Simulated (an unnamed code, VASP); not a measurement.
## InGa2 in two plane-wave programs

Aim: how closely do two programs agree when they are given the same cell, functional and k mesh? The cell is generated by rule, not measured, and may not be a known phase. Of the first pair: The two relaxations start from unlike cells of this crystal (the structure described is the unnamed code's start), so only their ends are compared.

Program: the unnamed code. Level of theory: plane waves, with VASP 6.6.1 beside it; PBEsol. Results are calculated unless marked as measured.

## 1. The structure

The structure is hexagonal, space group P6/mmm (No. 191). The conventional cell has a = 3.711 Å, b = 3.711 Å, c = 3.618 Å, α = 90.00°, β = 90.00°, γ = 120.00°. Nearest to In lie 12 Ga at 2.80 Å. Nearest to Ga lie 3 Ga at 2.14 Å and 6 In at 2.80 Å. Farther neighbours are not listed.

## 2. The unnamed code: relaxation of cell and atoms, PBEsol, pair 1

The unnamed code runs on its default PAW (the set named soft_2) files.

The relaxed volume is the usual yardstick between codes: in a stiff, nearly cubic crystal its relative difference is about their pressure difference at one cell divided by the bulk modulus.

File input.yaml:

```yaml
crystal:
  lattice:
    - [3.71088, 0.0, 0.0]
    - [-1.85544, 3.21371, 0.0]
    - [0.0, 0.0, 3.6176]
  atoms:
    - { symbol: In, position: [0.0, 0.0, 0.0] }
    - { symbol: Ga, position: [0.3333333333, 0.6666666667, 0.5] }
    - { symbol: Ga, position: [0.6666666667, 0.3333333333, 0.5] }
kpoints:
  mp_grid: { grid: [6, 6, 6] }
hamiltonian:
  xc: pbesol
scf:
  occupations: { method: gaussian, width: 0.1 }
output:
  forces: true
  stress: true
  eigenvalues: true
relax:
  adjacent_minimum: "off"
  f_tol: 0.05
  max_steps: 80
  cell: { stress_tol: 0.5 }
```

Launch:

```bash
> dft run input.yaml --threads 8 --pin off --max-ram 14336MiB --backend cpu --events-out ev --progress --plain --runs-dir out
```

Numbers of over 12 decimals in the logs are rounded to 6 here.

The program printed:

```text
The last accepted step is kept in <dir> (removed where the run ends without a failure and the disk answers)
Engine: dft, x86_64-unknown-linux-gnu
Pseudopotentials: kind: paw
Pseudopotential: In, paw, valence charge 13, recommended cutoff 420 eV (normal), In.paw
Pseudopotential: Ga, paw, valence charge 13, recommended cutoff 420 eV (normal), Ga.paw
Functional definition: PBEsol
  exchange = pbesol_x
  correlation = pbesol_c
Crystal: 3 atoms, lattice volume = 43.142 Å³
Basis set: ecut = 420 eV, 877 PW (Γ), exchange–correlation on 50×50×50 points (8 copies of the dense FFT grid, shifted against one another)
Bands: 24, of which v1, the nominal top of the filled ones, is band 20 counted from 1 (19 counted from 0)
Symmetry: 24 space group operations
Space group: P6/mmm (ITA 191), of the structure as read, at distance tolerance 3.5e-5 Å
k-points: 28 of 216
Non-local potential: In, projectors of the file, l = 0: 2, l = 1: 2, l = 2: 2, l = 3: 2
Non-local potential: Ga, projectors of the file, l = 0: 2, l = 1: 2, l = 2: 3, l = 3: 1
PAW form: soft (Blöchl's): semilocal exchange-correlation on the pseudo side does not see the compensation charge
PAW frozen core: In, regenerated for the run's functional, and the local potential with it (the file was generated under x = pbe(κ = 0.804, μ = 0.219515), c = pbe(β = 0.066725))
PAW frozen core: Ga, regenerated for the run's functional, and the local potential with it (the file was generated under x = pbe(κ = 0.804, μ = 0.219515), c = pbe(β = 0.066725))
PAW one-centre angular grid: In, 590 points (default); XC on 64 Gauss nodes
PAW one-centre angular grid: Ga, 590 points (default); XC on 64 Gauss nodes
Initial density: superposition of atomic densities (neutral atoms: chi_scale 0, normalization atom), corrected by the library's trained network
Initial wavefunctions: pseudopotential atomic-orbital guess
Functional: x = pbesol(κ = 0.804, μ = 0.123457), c = pbesol(β = 0.046)
SCF iter   1: F=—  HF=-13008.788146 eV  |F-HF|=—  |Δ(HF+E_count)|=         —  Δρ=4.62e-3  dr2=6.41e-3  ethr=1.77e-3  ⟨swp⟩=5.5  Hψ=2792  notcnv=0
preconditioner: auto → Resta (q_TF=auto, 2.683 Å⁻¹)  ε∞=5.0  [insulator: Δε(μ)=0.112 eV  Ē_g=17.736 eV  σ=0.100 eV  W_gap=0.55  n_scr=20 (ndim 8)  ℏωp=35.3 eV  f_vac=0.000  D(μ)=0.75/eV (n_scr^D=2)  ε∞_Penn≈5.0]
SCF iter   2: F=—  HF=-13008.786138 eV  |F-HF|=—  |Δ(HF+E_count)|=   2.01e-3  Δρ=2.05e-3  dr2=1.31e-3  ethr=1.64e-5  ⟨swp⟩=2.1  Hψ=1336  notcnv=0
preconditioner: auto → Kerker (q_TF=auto, 2.683 Å⁻¹)  [metal: Δε(μ)=0.095 eV  Ē_g=17.775 eV  σ=0.100 eV  W_gap=0.48  n_scr=20 (ndim 8)  ℏωp=35.3 eV  f_vac=0.000  D(μ)=0.81/eV (n_scr^D=2)]
SCF iter   3: F=—  HF=-13008.785866 eV  |F-HF|=—  |Δ(HF+E_count)|=   2.72e-4  Δρ=7.62e-4  dr2=2.63e-4  ethr=3.36e-6  ⟨swp⟩=2.8  Hψ=1277  notcnv=0
SCF iter   4: F=—  HF=-13008.785791 eV  |F-HF|=—  |Δ(HF+E_count)|=   7.44e-5  Δρ=2.51e-4  dr2=4.09e-5  ethr=6.74e-7  ⟨swp⟩=2.0  Hψ=1162  notcnv=0
SCF iter   5: F=—  HF=-13008.785777 eV  |F-HF|=—  |Δ(HF+E_count)|=   1.46e-5  Δρ=7.04e-5  dr2=3.03e-6  ethr=1.05e-7  ⟨swp⟩=2.4  Hψ=919  notcnv=0
SCF iter   6: F=-13008.785775 eV  HF=-13008.785775 eV  |F-HF|=1.89e-8  |Δ(HF+E_count)|=   1.11e-6  Δρ=1.61e-5  dr2=7.98e-8  ethr=2.56e-10  ⟨swp⟩=4.8  Hψ=3270  notcnv=0
SCF 1 converged in 6 iterations: F = -13008.785775 eV  dr2 = 7.98e-8
  greatest PAW one-centre occupation: 0.994 electrons in one spin orbital (limit 2), on the Ga atom at site 2 (counted from 0), in its partial waves of l = 2
relax step   1: F+E_penalty+E_count = -13008.78577538 eV  Δ(F+E_penalty+E_count) = +0.000e0 eV  max|allowed force component| = 7.401e-17 eV/Å  Δτ_max = 0.0000 Å  P = +59.432 GPa  Ω = 43.142 Å³  (6 SCF iters, dr2 threshold 1.00e-7 eV, accepted)
[...]
relax step   6: F+E_penalty+E_count = -13011.59889150 eV  Δ(F+E_penalty+E_count) = -7.244e-2 eV  max|allowed force component| = 6.476e-17 eV/Å  Δτ_max = 0.0000 Å  P = +2.234 GPa  Ω = 61.249 Å³  stress off target by 2.67e0 GPa  SCF on the basis re-selected at this cell (its energy is not comparable with the rows above)  (7 SCF iters)
[...]
relax step   7: F+E_penalty+E_count = -13011.61272741 eV  Δ(F+E_penalty+E_count) = -1.384e-2 eV  max|allowed force component| = 1.295e-16 eV/Å  Δτ_max = 0.0000 Å  P = +0.777 GPa  Ω = 62.697 Å³  energy of the carried Pulay correction = -4.139e-4 eV  (5 SCF iters, dr2 threshold 3.00e-7 eV, accepted)
[...]
relax step   8: F+E_penalty+E_count = -13011.61475880 eV  Δ(F+E_penalty+E_count) = -2.031e-3 eV  max|allowed force component| = 1.079e-16 eV/Å  Δτ_max = 0.0000 Å  P = +0.078 GPa  Ω = 63.495 Å³  energy of the carried Pulay correction = -6.662e-4 eV  (5 SCF iters, dr2 threshold 3.00e-7 eV, accepted)
[...]
relax step   9: F+E_penalty+E_count = -13011.61531849 eV  Δ(F+E_penalty+E_count) = -5.597e-4 eV  max|allowed force component| = 1.018e-16 eV/Å  Δτ_max = 0.0000 Å  P = +0.061 GPa  Ω = 63.495 Å³  stress off target by 1.51e-1 GPa  SCF on the basis re-selected at this cell (its energy is not comparable with the rows above)  (4 SCF iters)
basis re-selected at this cell: Δ(F+E_penalty+E_count) = -5.597e-4 eV, ΔP = -0.017 GPa vs the last step (what re-selecting the basis moved, of the pressure what is left beyond the Pulay correction that the steps carried, after the strain that the cell walked since its last selection, with what the two solves' SCF thresholds leave and, on support functions, any second-order correction that the steps lacked; it is no m [...]
SCF converged after 4 iterations
Free energy (F): -13011.615318 eV
Harris-Foulkes:  -13011.615318 eV  (|F-HF|=8.44e-10)
Internal energy: -13011.610768 eV  (E = F + TS)
E sigma→0 (E₀):  -13011.613043 eV
Entropy (-TS):   -0.004551 eV (-1.517 meV/atom)
Fermi energy:    9.943229 eV
--- Per-component energies (eV) ---
  E_band       = -99.049008
  E_kinetic    = 472.859835
  E_local      = -4830.196849  (includes V_loc(G=0)·N_el)
  E_nonlocal   = 1214.497035
  E_hartree    = 2186.222690
  E_xc         = -352.253996
  E_vxc        = -217.834489  (∫ρ·V_xc dr)
  E_paw        = -7974.397038  (= ΣΔE_a)
  E_vpaw       = -1110.816609  (= ΣTr[D̂ρ^β])
  E_aug_tail   = -0.000212  (compensation charges beyond the density's cutoff)
  E_ewald      = -3730.304091
  E_core_change = 1.961858  (= ΣΔE_core)
  E_smearing   = -0.004551  (= −TS)
  E_closure    = 0.000000  (closes the sum)
  Σ components = -13011.615318   (vs F -13011.615318, Δ=0.00e0)
--- Forces (eV/Å), atoms counted from 1 ---
  atom   1  In    -0.00000000     0.00000000     0.00000000
  atom   2  Ga    -0.00000000    -0.00000000    -0.00000000
  atom   3  Ga     0.00000000     0.00000000     0.00000000
  max |Σ_I F_I| component: 1.85e-17 eV/Å
--- Stress (GPa, compression-positive) ---
        0.150601       0.000000       0.000000
        0.000000       0.150601       0.000000
        0.000000       0.000000      -0.118168
  P = ⅓ Tr σ = 0.0610 GPa (0.610 kbar)
--- Band table (eV; the first three rows and the last of 28) ---
  k-point 0: bands = [... 16 lower, 8.8679, 9.3313, 9.7615, 9.7615, 9.8125, 10.6373, 10.6373, 14.1904]
  k-point 1: bands = [... 16 lower, 6.5749, 9.8934, 9.8934, 10.0340, 10.9322, 10.9740, 10.9740, 15.6246]
  k-point 2: bands = [... 16 lower, 4.2806, 10.1944, 10.1944, 10.6383, 11.9612, 11.9612, 12.1081, 14.7377]
  k-point 27: bands = [... 16 lower, 4.0341, 5.7713, 5.9661, 7.4778, 7.4778, 14.9558, 15.8280, 15.8280]
--- Relaxed structure (7 steps of the walk, 7 accepted, 2 SCFs on fresh bases) ---
  F+E_penalty+E_count = -13011.61531849 eV   max|allowed force component| = 1.018e-16 eV/Å   (the final SCF, on the basis selected at the relaxed cell)
  cell:  # Å, volume = 63.4947 Å³
    - [4.365239, 0, 0.0]
    - [-2.182619, 3.780408, 0.0]
    - [0.0, 0.0, 3.847608]
  atoms:
    - { symbol: In, position: [0, 0, 0.0] }
    - { symbol: Ga, position: [0.333333, 0.666667, 0.5] }
    - { symbol: Ga, position: [0.666667, 0.333333, 0.5] }
```

Wall time 4.7 s (8 threads of AMD EPYC 7R13 (Zen 3), shared host); peak memory 0.48 GiB.

## 3. VASP: relaxation of cell and atoms, PBEsol, pair 1

Its own start cell and the same functional, mesh and smearing now go to VASP, with its own data sets.

Lines of VASP's logs that name or quote its potential files are left out.

File INCAR:

```
SYSTEM = InGa2
PREC = Accurate
ENCUT = 500
EDIFF = 1E-07
NELM = 120
ISMEAR = 0
SIGMA = 0.1
LREAL = .FALSE.
ALGO = Normal
GGA = PS
NBANDS = 25
LORBIT = 11
LWAVE = .FALSE.
LCHARG = .FALSE.
ISIF = 3
IBRION = 2
NSW = 80
EDIFFG = -0.005
LASPH = .TRUE.
GGA_COMPAT = .FALSE.
NELMIN = 4
KPAR = 2
```

File POSCAR:

```
InGa2
1.0
    4.4623079374      0.0000000000      0.0000000000
   -2.2311539687      3.8644722183      0.0000000000
    0.0000000000      0.0000000000      3.6640613537
In Ga
1 2
Direct
    0.0000000000      0.0000000000      0.0000000000
    0.3333333333      0.6666666667      0.5000000000
    0.6666666667      0.3333333333      0.5000000000
```

File KPOINTS:

```
Automatic mesh
0
Gamma
6 6 6
0 0 0
```

Potentials, in the order of the species: In_d and Ga_d (PBE family, release 64).

Launch:

```bash
> mpirun -np 2 vasp_std
```

The program printed:

```text
[banner, memory and clock lines left out]
running    2 mpi-ranks, on    1 nodes
 distrk:  each k-point on    1 cores,    2 groups
 distr:  one band on    1 cores,    1 groups

 POSCAR found type information on POSCAR InGa
 POSCAR found :  2 types and       3 ions
|                                                                             |
|               ----> ADVICE to this user running VASP <----                  |
|                                                                             |
|     You enforced a specific xc type in the INCAR file but a different       |
|     [... a line on the potential file left out ...]
|     I HOPE YOU KNOW WHAT YOU ARE DOING!                                     |
|                                                                             |

 LDA part: xc-table for (Slater+PW92), standard interpolation
 POSCAR, INCAR and KPOINTS ok, starting setup
 FFT: planning ... GRIDC
 FFT: planning ... GRID_SOFT
 FFT: planning ... GRID
 WAVECAR not read
 entering main loop
       N       E                     dE             d eps       ncg     rms          rms(c)
DAV:   1     0.268395362464E+03    0.26840E+03   -0.18935E+04  1424   0.258E+03
DAV:   2     0.173960349437E+02   -0.25100E+03   -0.24710E+03  1457   0.476E+02
DAV:   3    -0.892804006084E+01   -0.26324E+02   -0.26203E+02  1635   0.149E+02
DAV:   4    -0.966856711643E+01   -0.74053E+00   -0.73556E+00  1721   0.267E+01
DAV:   5    -0.970155010732E+01   -0.32983E-01   -0.32981E-01  2181   0.504E+00    0.307E+00
DAV:   6    -0.954754926396E+01    0.15400E+00   -0.27186E-01  1828   0.814E+00    0.156E+00
DAV:   7    -0.951521412284E+01    0.32335E-01   -0.11052E-01  2049   0.401E+00    0.341E-01
DAV:   8    -0.951360079899E+01    0.16133E-02   -0.17841E-02  1562   0.202E+00    0.110E-01
DAV:   9    -0.951351771064E+01    0.83088E-04   -0.75141E-04  2046   0.254E-01    0.656E-02
DAV:  10    -0.951350623261E+01    0.11478E-04   -0.53992E-05  1856   0.644E-02    0.119E-02
DAV:  11    -0.951350693522E+01   -0.70261E-06   -0.66885E-06  1980   0.356E-02    0.366E-03
DAV:  12    -0.951350638216E+01    0.55306E-06   -0.10756E-06  1753   0.198E-02    0.667E-04
DAV:  13    -0.951350636699E+01    0.15177E-07   -0.16645E-07  1060   0.489E-03
   1 F= -.95135064E+01 E0= -.95110400E+01  d E =-.951351E+01
[...]
2 F= -.95138947E+01 E0= -.95114583E+01  d E =-.388362E-03
[...]
3 F= -.95138946E+01 E0= -.95114546E+01  d E =-.388279E-03
[...]
4 F= -.95138957E+01 E0= -.95114566E+01  d E =-.389293E-03
[...]
5 F= -.95138959E+01 E0= -.95114582E+01  d E =-.389504E-03
[...]
6 F= -.95139089E+01 E0= -.95114834E+01  d E =-.129921E-04
[...]
7 F= -.95139124E+01 E0= -.95115239E+01  d E =-.165395E-04
 curvature:  -2.34 expect dE=-0.232E-04 dE for cont linesearch -0.182E-04
 ZBRENT: interpolating
 opt :   2.5553  next Energy=    -9.513920 (dE=-0.243E-04)
 bond charge predicted
       N       E                     dE             d eps       ncg     rms          rms(c)
DAV:   1    -0.951408489610E+01   -0.17243E-03   -0.37895E-03  1679   0.547E-01    0.777E-02
DAV:   2    -0.951397209074E+01    0.11281E-03   -0.27256E-04  1693   0.298E-01    0.443E-02
DAV:   3    -0.951391807860E+01    0.54012E-04   -0.71051E-05  1867   0.122E-01    0.925E-03
DAV:   4    -0.951391789267E+01    0.18593E-06   -0.18510E-05  1456   0.355E-02    0.426E-03
DAV:   5    -0.951391763802E+01    0.25465E-06   -0.12857E-06  1768   0.129E-02    0.192E-03
DAV:   6    -0.951391763309E+01    0.49331E-08   -0.13514E-07   799   0.620E-03
   8 F= -.95139176E+01 E0= -.95115117E+01  d E =-.217616E-04
 curvature:  -1.00 expect dE=-0.164E-05 dE for cont linesearch -0.144E-06
 trial: gam=-0.02427 g(F)=  0.381E-44 g(S)=  0.165E-05 ort = 0.150E-05 (trialstep = 0.130E+01)
 search vector abs. value=  0.158E-05
 reached required accuracy - stopping structural energy minimisation
```

Hardware: 2 MPI ranks of Intel Xeon 6975P-C (Granite Rapids), shared host.

OUTCAR, selected parts (step 3):

```text
ion  position               nearest neighbor table
   1  0.000  0.000  0.000-   2 3.16   3 3.16   2 3.16   3 3.16   3 3.16   3 3.16   2 3.16   2 3.16
                             3 3.16   3 3.16   2 3.16   2 3.16
   2  0.333  0.667  0.500-   3 2.58   3 2.58   3 2.58   1 3.16   1 3.16   1 3.16   1 3.16   1 3.16
                             1 3.16
   3  0.667  0.333  0.500-   2 2.58   2 2.58   2 2.58   1 3.16   1 3.16   1 3.16   1 3.16   1 3.16
                             1 3.16

  LATTYP: Found a hexagonal cell.
 ALAT       =     4.4623079374
 C/A-ratio  =     0.8211135146

 Subroutine GETGRP returns: Found 24 space group operations
 (whereof 24 operations were pure point group operations)

The static configuration has the point symmetry D_6h.

 Found     28 irreducible k-points:

   k-points           NKPTS =     28   k-points in BZ     NKDIM =     28   number of bands    NBANDS=     25

   dimension x,y,z NGX =    36 NGY =   36 NGZ =   28
   dimension x,y,z NGXF=    72 NGYF=   72 NGZF=   56

   ENCUT  =  500.0 eV  36.75 Ry    6.06 a.u.   8.14  8.14  6.68*2*pi/ulx,y,z

   NELECT =      39.0000    total number of electrons

 k-points in reciprocal lattice and weights: Automatic mesh
   0.00000000  0.00000000  0.00000000       0.005
   0.16666667  0.00000000  0.00000000       0.028
   0.33333333 -0.00000000  0.00000000       0.028
   0.50000000  0.00000000  0.00000000       0.014
   0.16666667  0.16666667  0.00000000       0.028
   0.33333333  0.16666667  0.00000000       0.056
   0.33333333  0.33333333  0.00000000       0.009
   0.00000000  0.00000000  0.16666667       0.009
   0.16666667  0.00000000  0.16666667       0.056
[...]
0.33333333  0.16666667  0.50000000       0.056
   0.33333333  0.33333333  0.50000000       0.009

 average (electrostatic) potential at core
       1 -94.7683       2 -63.9669       3 -63.9669

 E-fermi :   6.2114

 k-point     1 :       0.0000    0.0000    0.0000
  band No.  band energies     occupation
    ...
     16      -4.4245      2.00000
     17       5.3982      2.00000
     18       5.5321      2.00000
     19       5.9141      1.99997
     20       5.9141      1.99997
     21       6.5885      0.00000
     22       6.5885      0.00000
     23       6.6641      0.00000
     24      10.8906      0.00000
     25      14.6715      0.00000

 k-point     2 :       0.1667    0.0000    0.0000
  band No.  band energies     occupation
    ...
     15      -8.0998      2.00000
     16      -4.1394      2.00000
     17       2.8597      2.00000
     18       4.5024      2.00000
     19       4.6523      2.00000
     20       7.0037      0.00000
     21       7.3901      0.00000
     22       8.3581      0.00000
     23       9.2130      0.00000
     24      11.6295      0.00000
    ...

 k-point     3 :       0.3333   -0.0000    0.0000
  band No.  band energies     occupation
    ...
     15      -8.0981      2.00000
     16      -3.2734      2.00000
     17       0.2669      2.00000
     18       3.6815      2.00000
     19       3.8140      2.00000
     20       7.9912      0.00000
     21       9.2222      0.00000
     22      10.8250      0.00000
     23      11.3441      0.00000
     24      11.5466      0.00000
    ...

  Total       -0.0053699     -0.0053699     -0.0066882     -0.0000000     -0.0000000      0.0000000
  in kB       -0.1354186     -0.1354186     -0.1686634     -0.0000000     -0.0000000      0.0000000
  external PRESSURE =      -0.1465002 kB  Pullay stress =       0.0000000 kB

  energy-cutoff  :      500.00
  volume of cell :       63.53
      direct lattice vectors                 reciprocal lattice vectors
     4.474869674 -0.000000000  0.000000000     0.223470195  0.129020571  0.000000000
    -2.237434837  3.875351003 -0.000000000     0.000000000  0.258041142  0.000000000
     0.000000000 -0.000000000  3.663583925     0.000000000  0.000000000  0.272956760

 POSITION                                       TOTAL-FORCE (eV/Angst)
 -----------------------------------------------------------------------------------
      0.00000      0.00000      0.00000        -0.000000     -0.000000      0.000000
     -0.00000      2.58357      1.83179         0.000000      0.000000      0.000000
      2.23743      1.29178      1.83179        -0.000000     -0.000000     -0.000000
 -----------------------------------------------------------------------------------
    total drift:                                0.000000      0.000000     -0.000000

  FREE ENERGIE OF THE ION-ELECTRON SYSTEM (eV)
  ---------------------------------------------------
  free  energy   TOTEN  =        -9.5139176331 eV

  energy  without entropy=       -9.5091058052  energy(sigma->0) =       -9.51151172

 reached required accuracy - stopping structural energy minimisation

 total charge
# of ion       s       p       d       tot
------------------------------------------
    1        0.997   0.480   9.860  11.337
    2        1.005   0.634   9.957  11.596
    3        1.005   0.634   9.957  11.596
--------------------------------------------------
tot          3.007   1.749  29.774  34.529

[... 3 further parts left out ...]
```

CONTCAR:

```
InGa2
   1.00000000000000
     4.4748696740123712   -0.0000000000000000    0.0000000000000000
    -2.2374348370061856    3.8753510028851750   -0.0000000000000000
     0.0000000000000000   -0.0000000000000001    3.6635839253052880
  In              Ga
     1     2
Direct
     0.0000000000000000    0.0000000000000000    0.0000000000000000
     0.3333333332999970    0.6666666667000030    0.5000000000000000
     0.6666666667000030    0.3333333332999970    0.5000000000000000
```

The run keeps the 24 symmetry operations of its start, so it cannot find a distortion of lower symmetry.

## 4. Side by side

Known differences besides the potentials themselves: the cutoff is 420 eV in the unnamed code and 500 eV in VASP; the unnamed code makes its cores anew for this functional, VASP keeps those of its PBE data sets; the unnamed code adds a Pulay correction to the stress that steers its cell, VASP none. Total energies have different zeros and are not compared.

Both answers:

```
                                         quantity  unnamed  VASP  difference
                                      volume (Å³)   63.49  63.53     -0.06 %
edge a after relaxation, in the typed setting (Å)   4.365  4.475     -2.45 %
edge c after relaxation, in the typed setting (Å)   3.848  3.664     +5.02 %
```

(Part 1 of 2 ends here.)

[Lines on the potential files, build, host, timing and source positions are cut from VASP's logs without a mark.]

[Logs are printed without paths, hosts, clocks, repeated set-up lines and the standing remarks that a program may print on its own settings, such as how far it seeks lower states.]

[Hosts, paths, dates, database ids (printed as entryN), source tags and the programs' standing remarks are cut or masked in the printed files.]

[VASP runs that did not converge can be left out without a line of their own.]
